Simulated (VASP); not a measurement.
Calculation: r2SCAN meta-GGA, VASP's PBE PAW potentials (set 64) (plane waves; VASP).

The input files of a VASP run:

INCAR:
```
ISIF = 2
LASPH = T   ! aspherical one-centre terms
ISMEAR = 0
LMIXTAU = T
LORBIT = 11   ! lm-projected
NELM = 100
SIGMA = 0.05   ! width (eV)
ENCUT = 400   ! plane-wave cut-off (eV)
METAGGA = R2SCAN
ALGO = Normal   ! blocked Davidson
ISPIN = 2   ! spin-polarised
EDIFF = 1E-6   ! SCF stop (eV)
LMAXMIX = 4   ! l cut-off of mixed one-centre charges
PREC = Accurate
LWAVE = F
LREAL = F
MAGMOM = 0.8 -0.8
LCHARG = F
SYSTEM = Ni
```

### KPOINTS
```
kpoints
0
G
 9 18 18
0 0 0
```

### POSCAR
```
Ni
1
    0.0000000000     3.4762662646     3.4762662646
    1.7381331323     0.0000000000     1.7381331323
    1.7381331323     1.7381331323    -0.0000000000
Ni
2
Direct
  0.5000000000   1.0000000000   0.0000000000
  1.0000000000   1.0000000000   0.0000000000
```

POTCAR, in this order: Ni (PBE.64 set). Program: vasp_std.

What VASP printed:

**OUTCAR**
```
 ion  position               nearest neighbor table
   1  0.500  0.000  0.000-   2 2.46   2 2.46   2 2.46   2 2.46   2 2.46   2 2.46
   2  0.000  0.000  0.000-   1 2.46   1 2.46   1 2.46   1 2.46   1 2.46   1 2.46
  LATTYP: Found a trigonal (rhomboedric) cell.
 ALAT       =     4.2575392792
 COS(alpha) =     0.8333333333
 Subroutine PRICEL returns following result:
  LATTYP: Found a face centered cubic cell.
 ALAT       =     3.4762662646
 Subroutine GETGRP returns: Found 12 space group operations
The static configuration has the point symmetry D_3d.
The dynamic configuration has the point symmetry D_3d.
The overall configuration has the point symmetry D_3d.
 Subroutine INISYM returns: Found 12 space group operations
 Subroutine IBZKPT returns following result:
 Found    290 irreducible k-points:

 Following reciprocal coordinates:
            Coordinates               Weight
  0.000000  0.000000  0.000000      1.000000
  0.111111  0.000000  0.000000      2.000000
  0.222222  0.000000  0.000000      2.000000
  0.333333  0.000000  0.000000      2.000000
  0.444444  0.000000  0.000000      2.000000
  0.000000  0.055556  0.000000      6.000000
...
```

File OSZICAR:
```
       N       E                     dE             d eps       ncg     rms          rms(c)
DAV:   1     0.684136997897E+02    0.68414E+02   -0.82716E+03 17008   0.173E+03
DAV:   2    -0.260449742035E+02   -0.94459E+02   -0.90444E+02 16288   0.284E+02
DAV:   3    -0.283653501474E+02   -0.23204E+01   -0.22600E+01 18622   0.638E+01
DAV:   4    -0.283947746614E+02   -0.29425E-01   -0.29416E-01 23616   0.562E+00
DAV:   5    -0.283950390924E+02   -0.26443E-03   -0.26443E-03 19334   0.448E-01    0.151E+01
DAV:   6    -0.248708633661E+02    0.35242E+01   -0.23934E+01 17434   0.109E+02    0.108E+01
DAV:   7    -0.237181757644E+02    0.11527E+01   -0.44930E+00 16924   0.435E+01    0.282E+00
DAV:   8    -0.237125350765E+02    0.56407E-02   -0.78872E-02 21022   0.476E+00    0.166E+00
DAV:   9    -0.237104070435E+02    0.21280E-02   -0.99971E-03 21102   0.165E+00    0.753E-01
DAV:  10    -0.237066991099E+02    0.37079E-02   -0.21401E-02 20254   0.314E+00    0.186E-01
DAV:  11    -0.237068407516E+02   -0.14164E-03   -0.14580E-03 19716   0.767E-01    0.960E-02
DAV:  12    -0.237068457339E+02   -0.49824E-05   -0.18116E-04 18980   0.261E-01    0.429E-02
DAV:  13    -0.237068688002E+02   -0.23066E-04   -0.62400E-05 23058   0.195E-01    0.226E-02
DAV:  14    -0.237068713679E+02   -0.25676E-05   -0.10206E-05 23130   0.742E-02    0.103E-02
DAV:  15    -0.237068705722E+02    0.79571E-06   -0.37194E-06 15426   0.351E-02
   1 F= -.23706871E+02 E0= -.23704569E+02  d E =-.460305E-02  mag=     0.0000
```

OUTCAR:
```
------------------------ aborting loop because EDIFF is reached ----------------------------------------
  FORCE on cell =-STRESS in cart. coord.  units (eV):
  Direction    XX          YY          ZZ          XY          YZ          ZX
  --------------------------------------------------------------------------------------
  Total       -0.0965619     -0.0965619     -0.0965619     -0.1496191      0.1496191     -0.1496191
  in kB       -7.3655884     -7.3655884     -7.3655884    -11.4127064     11.4127064    -11.4127064
  external PRESSURE =      -7.3655884 kB  Pullay stress =       0.0000000 kB
  volume of cell :       21.00
      direct lattice vectors                 reciprocal lattice vectors
     0.000000000  3.476266265  3.476266265    -0.143832481  0.143832481  0.143832481
     1.738133132  0.000000000  1.738133132     0.287664961 -0.287664961  0.287664961
     1.738133132  1.738133132  0.000000000     0.287664961  0.287664961 -0.287664961
 POSITION                                       TOTAL-FORCE (eV/Angst)
 -----------------------------------------------------------------------------------
      0.00000      1.73813      1.73813         0.000000     -0.000000     -0.000000
      0.00000      0.00000      0.00000        -0.000000      0.000000      0.000000
 -----------------------------------------------------------------------------------
    total drift:                               -0.000000     -0.000000      0.000000
  FREE ENERGIE OF THE ION-ELECTRON SYSTEM (eV)
  ---------------------------------------------------
  free  energy   TOTEN  =       -23.7068705722 eV

  energy  without entropy=      -23.7022675256  energy(sigma->0) =      -23.70456905

 total charge

# of ion       s       p       d       tot
------------------------------------------
    1        0.525   0.543   8.344   9.412
    2        0.525   0.543   8.344   9.412
--------------------------------------------------
tot          1.051   1.085  16.689  18.824

 magnetization (x)

# of ion       s       p       d       tot
------------------------------------------
    1       -0.003  -0.002   0.476   0.471
    2        0.003   0.002  -0.476  -0.471
--------------------------------------------------
tot          0.000   0.000   0.000   0.000
```
(Selected blocks of OUTCAR.)

This is elemental Ni in the fcc structure, with an antiferromagnetic order imposed in a doubled cell. Nickel's ground state is ferromagnetic, so this is a trial order, not the ground state. The cubic cell was set beforehand and held fixed here, so stress remains for this order.
